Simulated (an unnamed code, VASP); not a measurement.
# Te2Mo: VASP beside the unnamed code, part 2 of 2

Aim: how closely do two programs agree when they are given the same cell, functional and k mesh? The cell is taken from a series of runs on this material, whose earlier steps may have relaxed, scaled, displaced or heated it; both programs get it as it stands.

VASP 6.6.1 and the unnamed code.

So far: The starting structure; the unnamed code: zone-centre phonons, PBEsol.

**3. VASP: zone-centre phonons, PBEsol**

Level of this step: PBEsol, no spin polarisation; plane waves and PAW (Mo_sv, Te) (VASP).

The same cell, functional, mesh and smearing now go to VASP, with its own data sets.

Lines of VASP's logs that name or quote its potential files are left out.

Contents of INCAR:

```
SYSTEM = Te2Mo
PREC = Accurate
ENCUT = 500
EDIFF = 1E-08
NELM = 120
ISMEAR = 1
SIGMA = 0.2
LREAL = .FALSE.
ALGO = Normal
GGA = PS
NBANDS = 19
LASPH = .TRUE.
LORBIT = 11
LWAVE = .FALSE.
LCHARG = .FALSE.
ISIF = 2
IBRION = 8
GGA_COMPAT = .FALSE.
NELMDL = -8
KPAR = 2
```

Contents of POSCAR:

```
Te2Mo
1.0
    3.4296028271      0.0000000000      0.0000000000
   -1.7148014135      3.0295256366      0.0000000000
    0.0000000000      0.0000000000     30.4240000000
Mo Te
1 2
Direct
    0.0000000000      0.0000000000      0.3286878780
    0.3313188092      0.6626376185      0.3894587094
    0.6686811908      0.3373623815      0.2679170466
```

Contents of KPOINTS:

```
Automatic mesh
0
Gamma
15 15 1
0 0 0
```

PAW data sets: Mo_sv and Te (PBE family, release 64).

Command:

```bash
mpirun -np 2 vasp_std
```

Numbers of over 12 decimals in the logs are rounded to 6 here.

Output:

```text
[banner, memory and clock lines left out]
running    2 mpi-ranks, on    1 nodes
 distrk:  each k-point on    1 cores,    2 groups
 distr:  one band on    1 cores,    1 groups

 POSCAR found type information on POSCAR MoTe
 POSCAR found :  2 types and       3 ions
|                                                                             |
|               ----> ADVICE to this user running VASP <----                  |
|                                                                             |
|     You enforced a specific xc type in the INCAR file but a different       |
|     [... a line on the potential file left out ...]
|     I HOPE YOU KNOW WHAT YOU ARE DOING!                                     |
|                                                                             |

 LDA part: xc-table for (Slater+PW92), standard interpolation
 POSCAR, INCAR and KPOINTS ok, starting setup
 FFT: planning ... GRIDC
 FFT: planning ... GRID_SOFT
 FFT: planning ... GRID
 WAVECAR not read
 entering main loop
       N       E                     dE             d eps       ncg     rms          rms(c)
DAV:   1     0.127256234169E+03    0.12726E+03   -0.11961E+04  3456   0.966E+02
DAV:   2    -0.926908701304E+01   -0.13653E+03   -0.13417E+03  3485   0.191E+02
DAV:   3    -0.196276414435E+02   -0.10359E+02   -0.10192E+02  3380   0.459E+01
DAV:   4    -0.198485050285E+02   -0.22086E+00   -0.22014E+00  3574   0.689E+00
DAV:   5    -0.198511881353E+02   -0.26831E-02   -0.26823E-02  3396   0.824E-01
DAV:   6    -0.198512523352E+02   -0.64200E-04   -0.64198E-04  3606   0.106E-01
DAV:   7    -0.198512532156E+02   -0.88040E-06   -0.87999E-06  3400   0.125E-02
DAV:   8    -0.198512532404E+02   -0.24805E-07   -0.24567E-07  3641   0.158E-03    0.161E+01
DAV:   9    -0.193877431137E+02    0.46351E+00   -0.45168E+00  2513   0.121E+01    0.612E+00
DAV:  10    -0.194300273623E+02   -0.42284E-01   -0.55073E+00  2602   0.105E+01    0.464E+00
DAV:  11    -0.191008470723E+02    0.32918E+00   -0.17929E+00  2561   0.647E+00    0.147E+00
DAV:  12    -0.191055621549E+02   -0.47151E-02   -0.10971E-01  2937   0.176E+00    0.903E-01
DAV:  13    -0.190979439254E+02    0.76182E-02   -0.45700E-02  2689   0.122E+00    0.185E-01
DAV:  14    -0.190979149554E+02    0.28970E-04   -0.13360E-03  3023   0.215E-01    0.119E-01
[...]
DAV:  24    -0.190986181064E+02   -0.54341E-05   -0.13778E-07  2855   0.117E-03    0.125E-03
DAV:  25    -0.190986207983E+02   -0.26918E-05   -0.39127E-08  2580   0.467E-04    0.967E-04
DAV:  26    -0.190986224597E+02   -0.16614E-05   -0.15649E-08  2267   0.310E-04    0.399E-04
DAV:  27    -0.190986233188E+02   -0.85915E-06   -0.10720E-08  2507   0.447E-04    0.374E-04
DAV:  28    -0.190986234886E+02   -0.16974E-06    0.16974E-09  2158   0.102E-04    0.252E-04
DAV:  29    -0.190986235597E+02   -0.71112E-07    0.22633E-09  1918   0.940E-05    0.339E-05
DAV:  30    -0.190986235769E+02   -0.17193E-07    0.26167E-09  1801   0.505E-05    0.205E-05
DAV:  31    -0.190986235842E+02   -0.73255E-08    0.27004E-09  1714   0.226E-05
   1 F= -.19098624E+02 E0= -.19099709E+02  d E =0.325543E-02
 Linear response reoptimize wavefunctions to high precision
DAV:   1    -0.190986235858E+02   -0.15916E-08    0.27473E-09  1858   0.957E-06
DAV:   2    -0.190986235858E+02    0.10914E-10    0.27475E-09  1529   0.383E-06
DAV:   3    -0.190986235858E+02    0.72760E-11    0.27502E-09  1496   0.197E-06
 Linear response DOF=           6
 Linear response progress:
  Degree of freedom:   1/  6
       N       E                     dE             d eps       ncg     rms          rms(c)
RMM:   1    -0.778356191637E+00   -0.77836E+00    0.41992E+00  2612   0.212E+01
RMM:   2    -0.576762044321E+00    0.20159E+00   -0.30776E-01  3688   0.380E+00    0.114E-01
RMM:   3    -0.577448080738E+00   -0.68604E-03   -0.58278E-03  4786   0.509E-01    0.579E-02
RMM:   4    -0.576831827947E+00    0.61625E-03   -0.45690E-04  5347   0.135E-01    0.239E-02
RMM:   5    -0.576646715725E+00    0.18511E-03   -0.74528E-05  5437   0.446E-02    0.466E-03
RMM:   6    -0.576689410428E+00   -0.42695E-04   -0.13109E-05  5206   0.155E-02    0.237E-03
RMM:   7    -0.576699944659E+00   -0.10534E-04   -0.37302E-06  5251   0.678E-03    0.122E-03
RMM:   8    -0.576714398334E+00   -0.14454E-04   -0.11586E-07  5063   0.354E-03    0.659E-04
RMM:   9    -0.576718117608E+00   -0.37193E-05   -0.73120E-07  5224   0.171E-03    0.742E-05
RMM:  10    -0.576718120659E+00   -0.30513E-08    0.40211E-07  5802   0.866E-04    0.842E-05
RMM:  11    -0.576718888177E+00   -0.76752E-06   -0.23712E-07  5480   0.489E-04    0.356E-05
RMM:  12    -0.576719529726E+00   -0.64155E-06    0.28697E-07  5427   0.297E-04    0.115E-05
RMM:  13    -0.576719806195E+00   -0.27647E-06   -0.84810E-08  5720   0.167E-04    0.543E-06
RMM:  14    -0.576719998697E+00   -0.19250E-06    0.76828E-08  5586   0.100E-04    0.211E-06
RMM:  15    -0.576720010646E+00   -0.11949E-07    0.12272E-08  5900   0.571E-05    0.161E-06
RMM:  16    -0.576720018716E+00   -0.80703E-08   -0.75625E-11  5027   0.342E-05    0.240E-06
 first order change of Fermi-energy   0.58197E-03
 force on displaced ion       1 direction 1 :  -8.320   0.000   0.000
 Linear response progress:
  Degree of freedom:   2/  6
       N       E                     dE             d eps       ncg     rms          rms(c)
[...]
RMM:  16    -0.579810077740E+00    0.74851E-07   -0.18632E-08  5062   0.390E-05    0.604E-06
RMM:  17    -0.579810067683E+00    0.10057E-07    0.41501E-09  5509   0.221E-05    0.428E-06
RMM:  18    -0.579810046280E+00    0.21404E-07    0.23282E-11  4506   0.148E-05    0.253E-06
RMM:  19    -0.579810018742E+00    0.27538E-07    0.55974E-09  4899   0.111E-05    0.190E-06
RMM:  20    -0.579810030847E+00   -0.12105E-07   -0.43179E-09  3822   0.737E-06    0.285E-06
RMM:  21    -0.579810065679E+00   -0.34832E-07    0.13683E-09  4872   0.681E-06    0.106E-06
RMM:  22    -0.579810073523E+00   -0.78434E-08   -0.71691E-10  4158   0.402E-06    0.553E-07
 first order change of Fermi-energy   0.22149E-02
 force on displaced ion       1 direction 2 :  -0.000  -7.865   0.216
 Linear response progress:
  Degree of freedom:   3/  6
       N       E                     dE             d eps       ncg     rms          rms(c)
RMM:   1    -0.919098840328E+00   -0.91910E+00    0.47793E+00  2505   0.219E+01
RMM:   2    -0.724023390396E+00    0.19508E+00   -0.31950E-01  3709   0.377E+00    0.143E-01
RMM:   3    -0.724137580525E+00   -0.11419E-03   -0.54039E-03  4698   0.522E-01    0.794E-02
RMM:   4    -0.723401370566E+00    0.73621E-03   -0.50075E-04  5410   0.144E-01    0.456E-02
RMM:   5    -0.723074142370E+00    0.32723E-03   -0.77426E-05  5033   0.502E-02    0.163E-02
RMM:   6    -0.723066535242E+00    0.76071E-05   -0.22544E-05  5445   0.192E-02    0.462E-03
RMM:   7    -0.723093340017E+00   -0.26805E-04   -0.34816E-06  4868   0.865E-03    0.402E-03
RMM:   8    -0.723098017316E+00   -0.46773E-05    0.17062E-07  5366   0.348E-03    0.316E-03
RMM:   9    -0.723098081232E+00   -0.63916E-07    0.30965E-07  5886   0.150E-03    0.334E-03
RMM:  10    -0.723094316188E+00    0.37650E-05    0.23469E-07  5461   0.113E-03    0.341E-03
 first order change of Fermi-energy   0.17038E-02
 force on displaced ion       1 direction 3 :   0.000   0.214 -16.633
 Linear response progress:
  Degree of freedom:   4/  6
       N       E                     dE             d eps       ncg     rms          rms(c)
RMM:   1    -0.393559423878E-01   -0.39356E-01   -0.13149E-02 10586   0.917E-01
RMM:   2    -0.359641929788E-01    0.33917E-02   -0.40125E-03  7338   0.300E-01    0.689E-02
RMM:   3    -0.360226357170E-01   -0.58443E-04   -0.27851E-04  7339   0.737E-02    0.392E-02
RMM:   4    -0.360279652677E-01   -0.53296E-05   -0.21087E-05  7588   0.231E-02    0.242E-02
RMM:   5    -0.360371131387E-01   -0.91479E-05   -0.69569E-06  7165   0.155E-02    0.262E-03
RMM:   6    -0.360310842876E-01    0.60289E-05   -0.48391E-07  7845   0.404E-03    0.845E-04
RMM:   7    -0.360283161518E-01    0.27681E-05   -0.56909E-09  7539   0.108E-03    0.609E-04
RMM:   8    -0.360278599940E-01    0.45616E-06   -0.18426E-08  7306   0.476E-04    0.464E-04
RMM:   9    -0.360276026864E-01    0.25731E-06    0.31487E-10  7474   0.225E-04    0.715E-05
RMM:  10    -0.360275930290E-01    0.96574E-08   -0.64517E-09  8325   0.675E-05    0.340E-05
 first order change of Fermi-energy  -0.23869E-03
 force on displaced ion       2 direction 1 :  -5.074   0.002  -0.001
 Linear response progress:
  Degree of freedom:   5/  6
       N       E                     dE             d eps       ncg     rms          rms(c)
RMM:   1    -0.400395683381E-01   -0.40040E-01   -0.12392E-02  6028   0.924E-01
RMM:   2    -0.365736098230E-01    0.34660E-02   -0.40749E-03  4147   0.300E-01    0.696E-02
RMM:   3    -0.366316183841E-01   -0.58009E-04   -0.27939E-04  4113   0.748E-02    0.400E-02
RMM:   4    -0.366383351711E-01   -0.67168E-05   -0.19548E-05  4306   0.241E-02    0.248E-02
RMM:   5    -0.366502387819E-01   -0.11904E-04   -0.10253E-05  3911   0.180E-02    0.819E-03
RMM:   6    -0.366475836309E-01    0.26552E-05   -0.50315E-07  3898   0.935E-03    0.192E-03
RMM:   7    -0.366419506903E-01    0.56329E-05   -0.16926E-07  4454   0.302E-03    0.638E-04
RMM:   8    -0.366404415177E-01    0.15092E-05   -0.36452E-08  4365   0.613E-04    0.476E-04
RMM:   9    -0.366401811831E-01    0.26033E-06   -0.18033E-09  4311   0.235E-04    0.138E-04
RMM:  10    -0.366400758521E-01    0.10533E-06   -0.38811E-09  4588   0.839E-05    0.325E-05
RMM:  11    -0.366400439434E-01    0.31909E-07    0.15084E-09  4406   0.231E-05    0.887E-06
RMM:  12    -0.366400413616E-01    0.25817E-08    0.41649E-10  4264   0.116E-05    0.331E-06
 first order change of Fermi-energy   0.24797E-01
 force on displaced ion       2 direction 2 :  -0.000  -4.914   0.112
 Linear response progress:
  Degree of freedom:   6/  6
       N       E                     dE             d eps       ncg     rms          rms(c)
RMM:   1    -0.927593085329E-01   -0.92759E-01    0.20202E-02  5985   0.111E+00
RMM:   2    -0.879919899130E-01    0.47673E-02   -0.63444E-03  4183   0.366E-01    0.190E-01
RMM:   3    -0.879444673195E-01    0.47523E-04   -0.10316E-03  3809   0.174E-01    0.176E-01
RMM:   4    -0.878802394472E-01    0.64228E-04   -0.21135E-04  3800   0.835E-02    0.110E-01
RMM:   5    -0.879295687311E-01   -0.49329E-04   -0.11452E-04  3811   0.611E-02    0.934E-02
RMM:   6    -0.879088949103E-01    0.20674E-04   -0.90685E-05  3797   0.573E-02    0.874E-03
RMM:   7    -0.879103083997E-01   -0.14135E-05   -0.84479E-06  4359   0.151E-02    0.832E-03
RMM:   8    -0.879089701918E-01    0.13382E-05   -0.53041E-07  4136   0.383E-03    0.392E-03
RMM:   9    -0.879097549337E-01   -0.78474E-06   -0.56541E-08  4451   0.124E-03    0.259E-03
RMM:  10    -0.879124679117E-01   -0.27130E-05   -0.56727E-08  3926   0.140E-03    0.100E-03
RMM:  11    -0.879122984714E-01    0.16944E-06    0.10804E-08  3953   0.409E-04    0.130E-04
RMM:  12    -0.879137609359E-01   -0.14625E-05    0.13584E-08  4135   0.322E-04    0.137E-04
RMM:  13    -0.879152255337E-01   -0.14646E-05   -0.28417E-08  4514   0.270E-04    0.236E-04
RMM:  14    -0.879157318100E-01   -0.50628E-06   -0.66240E-09  4316   0.198E-04    0.909E-05
RMM:  15    -0.879157986938E-01   -0.66884E-07    0.29806E-08  4544   0.874E-05    0.215E-05
RMM:  16    -0.879158273379E-01   -0.28644E-07    0.51853E-10  4568   0.832E-05    0.105E-04
RMM:  17    -0.879158380220E-01   -0.10684E-07   -0.13875E-08  4432   0.497E-05    0.108E-05
RMM:  18    -0.879158530531E-01   -0.15031E-07    0.26359E-08  4478   0.256E-05    0.136E-05
RMM:  19    -0.879158502976E-01    0.27555E-08    0.34685E-08  4424   0.170E-05    0.902E-06
 first order change of Fermi-energy  -0.19197E+00
 force on displaced ion       2 direction 3 :   0.000   0.110 -10.228
 Linear response finished
```

OUTCAR, selected parts (step 3):

```text
ion  position               nearest neighbor table
   1  0.000  0.000  0.329-   3 2.72   2 2.72   3 2.72   2 2.72   3 2.73   2 2.73
   2  0.331  0.663  0.389-   1 2.72   1 2.72   1 2.73
   3  0.669  0.337  0.268-   1 2.72   1 2.72   1 2.73

  LATTYP: Found a base centered orthorhombic cell.
 ALAT       =     3.4296028271
 B/A-ratio  =     1.7666918237
 C/A-ratio  =     8.8709980525

 Subroutine GETGRP returns: Found  4 space group operations
 (whereof  2 operations were pure point group operations)

The static configuration has the point symmetry C_1h.
 The point group associated with its full space group is C_2h.

 Found     64 irreducible k-points:

   k-points           NKPTS =     64   k-points in BZ     NKDIM =     64   number of bands    NBANDS=     19

   dimension x,y,z NGX =    28 NGY =   28 NGZ =  224
   dimension x,y,z NGXF=    56 NGYF=   56 NGZF=  448

   ENCUT  =  500.0 eV  36.75 Ry    6.06 a.u.   6.25  6.35 55.47*2*pi/ulx,y,z

   NELECT =      26.0000    total number of electrons

 k-points in reciprocal lattice and weights: Automatic mesh
   0.00000000  0.00000000  0.00000000       0.004
   0.06666667  0.00000000  0.00000000       0.018
   0.13333333  0.00000000  0.00000000       0.018
   0.20000000  0.00000000  0.00000000       0.018
   0.26666667  0.00000000  0.00000000       0.018
   0.33333333  0.00000000  0.00000000       0.018
   0.40000000  0.00000000  0.00000000       0.018
   0.46666667  0.00000000  0.00000000       0.018
   0.00000000  0.06666667  0.00000000       0.009
[...]
0.00000000  0.46666667  0.00000000       0.009
   0.06666667  0.46666667  0.00000000       0.009

 average (electrostatic) potential at core
       1 -83.0414       2 -95.8194       3 -95.8194

  Total        0.0684398     -1.1360131      0.0917356     -0.0000000     -0.0008333     -0.0000000
  in kB        0.3468843     -5.7578343      0.4649577     -0.0000000     -0.0042236     -0.0000000
  external PRESSURE =      -1.6486641 kB  Pullay stress =       0.0000000 kB

  energy-cutoff  :      500.00
  volume of cell :      316.11
      direct lattice vectors                 reciprocal lattice vectors
     3.429602827  0.000000000  0.000000000     0.291578953  0.165042340  0.000000000
    -1.714801414  3.029525637  0.000000000     0.000000000  0.330084680  0.000000000
     0.000000000  0.000000000 30.424000000     0.000000000  0.000000000  0.032868788

 POSITION                                       TOTAL-FORCE (eV/Angst)
 -----------------------------------------------------------------------------------
      0.00000      0.00000     10.00000         0.000000      0.000000      0.000000
     -0.00000      2.00748     11.84889        -0.000000     -0.000182      0.027043
      1.71480      1.02205      8.15111         0.000000      0.000182     -0.027043
 -----------------------------------------------------------------------------------
    total drift:                               -0.000000      0.000001      0.000033

 Eigenvectors and eigenvalues of the dynamical matrix
 ----------------------------------------------------

   1 f  =    7.616047 THz    47.853033 2PiTHz  254.043974 cm-1    31.497424 meV
             X         Y         Z           dx          dy          dz
      0.000000  0.000000 10.000000     0.000000    0.021275   -0.854562
     -0.000000  2.007478 11.848892    -0.000000   -0.009396    0.366807
      1.714801  1.022048  8.151108    -0.000000   -0.009396    0.366807

   2 f  =    5.398457 THz    33.919506 2PiTHz  180.073144 cm-1    22.326214 meV
             X         Y         Z           dx          dy          dz
      0.000000  0.000000 10.000000    -0.852800   -0.000000   -0.000000
     -0.000000  2.007478 11.848892     0.369278    0.000000    0.000000
      1.714801  1.022048  8.151108     0.369278    0.000000    0.000000

   3 f  =    5.248541 THz    32.977555 2PiTHz  175.072478 cm-1    21.706211 meV
             X         Y         Z           dx          dy          dz
      0.000000  0.000000 10.000000    -0.000000    0.852263    0.021607
     -0.000000  2.007478 11.848892     0.000000   -0.369471   -0.009011
      1.714801  1.022048  8.151108     0.000000   -0.369471   -0.009011

   4 f  =    4.855078 THz    30.505353 2PiTHz  161.947958 cm-1    20.078979 meV
             X         Y         Z           dx          dy          dz
      0.000000  0.000000 10.000000    -0.000000   -0.000000    0.000000
     -0.000000  2.007478 11.848892    -0.000000   -0.012028    0.707004
      1.714801  1.022048  8.151108     0.000000    0.012028   -0.707004

   5 f  =    3.389254 THz    21.295312 2PiTHz  113.053348 cm-1    14.016822 meV
             X         Y         Z           dx          dy          dz
      0.000000  0.000000 10.000000     0.000000    0.000000   -0.000000
     -0.000000  2.007478 11.848892    -0.707107   -0.000000   -0.000000
      1.714801  1.022048  8.151108     0.707107    0.000000    0.000000

   6 f  =    3.360249 THz    21.113069 2PiTHz  112.085853 cm-1    13.896868 meV
             X         Y         Z           dx          dy          dz
      0.000000  0.000000 10.000000    -0.000000    0.000000    0.000000
     -0.000000  2.007478 11.848892    -0.000000    0.707004    0.012028
      1.714801  1.022048  8.151108     0.000000   -0.707004   -0.012028

   7 f/i=    0.000095 THz     0.000600 2PiTHz    0.003185 cm-1     0.000395 meV
             X         Y         Z           dx          dy          dz
      0.000000  0.000000 10.000000    -0.000000    0.522123   -0.024401
     -0.000000  2.007478 11.848892    -0.000000    0.602166   -0.028141
      1.714801  1.022048  8.151108    -0.000000    0.602166   -0.028141

   8 f/i=    0.002985 THz     0.018753 2PiTHz    0.099554 cm-1     0.012343 meV
             X         Y         Z           dx          dy          dz
      0.000000  0.000000 10.000000     0.522237    0.000000   -0.000000
     -0.000000  2.007478 11.848892     0.603021    0.000000   -0.000000
      1.714801  1.022048  8.151108     0.603021    0.000000   -0.000000

   9 f/i=    0.034015 THz     0.213723 2PiTHz    1.134623 cm-1     0.140675 meV
             X         Y         Z           dx          dy          dz
      0.000000  0.000000 10.000000    -0.000000   -0.024129   -0.518327
     -0.000000  2.007478 11.848892    -0.000000   -0.028258   -0.603804
      1.714801  1.022048  8.151108    -0.000000   -0.028258   -0.603804

 ELASTIC MODULI CONTR FROM IONIC RELAXATION (kBar)
 Direction    XX          YY          ZZ          XY          YZ          ZX
 --------------------------------------------------------------------------------
 XX         -99.6439    -59.3849   -182.3393     -0.0000     67.6863      0.0000
 YY         -59.3849   -103.2353   -187.9308     -0.0000    -62.6640     -0.0000
 ZZ        -182.3393   -187.9308   -426.2660     -0.0000      3.5211      0.0000
 XY          -0.0000     -0.0000     -0.0000    -22.5632     -0.0000     61.5238
 YZ          67.6863    -62.6640      3.5211     -0.0000   -202.3620     -0.0000
 ZX           0.0000     -0.0000      0.0000     61.5238     -0.0000   -167.7590
 --------------------------------------------------------------------------------
```

**4. Comparison**

Known differences besides the potentials themselves: the unnamed code cuts the interaction across the vacuum, VASP repeats the sheet without a dipole correction; the data sets hold 46 valence electrons in the unnamed code (on its PAW soft_1 files) and 26 in VASP; the cutoff is 420 eV in the unnamed code and 500 eV in VASP; the unnamed code makes its cores anew for this functional, VASP keeps those of its PBE data sets. Total energies have different zeros and are not compared.

The two programs side by side:

```tsv
quantity	unnamed code	VASP	difference
optical mode 1 (cm⁻¹)	112.0	112.1	-0.07 %
optical mode 2 (cm⁻¹)	113.0	113.1	-0.08 %
optical mode 3 (cm⁻¹)	161.5	161.9	-0.26 %
optical mode 4 (cm⁻¹)	175.0	175.1	-0.03 %
optical mode 5 (cm⁻¹)	179.9	180.1	-0.11 %
optical mode 6 (cm⁻¹)	250.2	254.0	-1.50 %
```

Modes are paired by rising frequency, not by their patterns, so a pair may set unlike modes beside each other; they are those without the splitting of longitudinal modes. Where the cell holds vacuum, a pressure given here is an average over it and none of the material.

**5. Summary of results**

```
r.m.s. difference of the optical zone-centre modes, each program's sorted by frequency (zone-centre phonons, PBEsol) : 1.6 cm⁻¹
difference in optical mode 6 (zone-centre phonons, PBEsol)                                                           : -1.5 %
```

**Reading.** The r.m.s. difference of the optical zone-centre modes, each program's sorted by frequency is 1.6 cm⁻¹ (zone-centre phonons, PBEsol). The data sets hold unlike numbers of valence electrons (46 in the unnamed code and 26 in VASP), so part of the differences may come from the potentials. Among the rows given in per cent, the largest difference of the zone-centre phonons, PBEsol pair is in optical mode 6, -1.5 %. Such differences can come from data sets, numerical settings and the points named under the comparisons, not from the functional's error against experiment.

[Lines on the potential files, build, host, timing and source positions are cut from VASP's logs without a mark.]

[Logs are printed without paths, hosts, clocks, repeated set-up lines and the standing remarks that a program may print on its own settings, such as how far it seeks lower states.]

[Hosts, paths, dates, database ids (printed as entryN), source tags and the programs' standing remarks are cut or masked in the printed files.]

[VASP runs that did not converge can be left out without a line of their own.]
